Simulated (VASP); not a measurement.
A (110) film of GaN (zinc blende), modelled as a strained bulk cell without vacuum, under uniaxial in-plane strain along [001]. The other in-plane axis is held fixed, normal axis and ions relaxed with PBEsol. Gaps from mBJ with SOC in VASP (PAW), over mesh and path in the film cell's folded zone.

```json
[
 {"strain (%)": "-1", "gap (eV)": "2.913"},
 {"strain (%)": "+1", "gap (eV)": "2.845"}
]
```

Question: Take the line through the two rows and predict the gap at -2 %.

Answer: The slope is -0.034 eV per cent, which gives 2.879 + (-0.034)(-2) = 2.95 eV. The run gave 2.91 eV, -0.04 eV from the line.

Runs of the series that failed, ran out of time, didn't relax or are held back are left out.

The compound is GaN in the zinc blende structure, a metastable form; wurtzite is the usual one.
